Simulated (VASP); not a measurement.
Here is a VASP 6.6.1 calculation.

INCAR

```
PREC = Accurate ; ENCUT = 520
EDIFF = 1E-6 ; ISMEAR = 1
SIGMA = 0.1 ; LREAL = False
LASPH = True ; NELM = 100
ALGO = Normal ; ISIF = 2
LWAVE = False ; LCHARG = False
GGA = PE ; ICORELEVEL = 1
NCORE = 4
```

File KPOINTS:

```
regular mesh
0
Gamma
  6 12 1
```

POSCAR

```
Ta7O                                    
1.0
    3.3200000000      4.6951890271      0.0000000000
   -1.6600000000      2.3475945135      0.0000000000
    0.0000000000      0.0000000000     28.0855670812
  Ta              O             
    14     2
Direct
     0.9877805563083505    0.9493419297039931    0.2489919378751795
     0.4860486081409576    0.0140617481382835    0.2518275703690780
     0.2492428080389594    0.5021694094589980    0.3338378246705584
     0.7501178726437848    0.5047559874181531    0.3317650481188417
     0.0016540992813678    0.0122878740170459    0.4162809485212332
     0.5038143166629786    0.0123018913070353    0.4165022208022279
     0.2529303545651354    0.5101823732952485    0.5000000000000000
     0.7534506286753526    0.5140157370598271    0.5000000000000000
     0.0016540992813678    0.0122878740170459    0.5837190514787666
     0.5038143166629786    0.0123018913070353    0.5834977791977719
     0.2492428080389594    0.5021694094589980    0.6661621753294416
     0.7501178726437848    0.5047559874181531    0.6682349518811586
     0.9877805563083505    0.9493419297039931    0.7510080621248203
     0.4860486081409576    0.0140617481382835    0.7481724296309220
     0.1831512473033566    0.3229821047789521    0.7892760525171844
     0.1831512473033566    0.3229821047789521    0.2107239474828156
```

Potentials or basis: VASP PAW PBE potentials, release 64 (Ta_pv, O).

The run is started by

```sh
$ cat potpaw_PBE.64/Ta_pv/POTCAR potpaw_PBE.64/O/POTCAR > POTCAR
$ mpirun -np 8 vasp_std > vasp.out
```

(1) Predict the band gap on the k mesh.

(2) Estimate the largest force.

Results:

(1) none (metal or under the smearing width).

(2) 0.027 eV/Å.

The VASP run behind this (16 atoms in its input) took 14 min of wall time on 8 MPI ranks of Intel Xeon Platinum 8488C (Sapphire Rapids). The host was shared, so the time is rough.
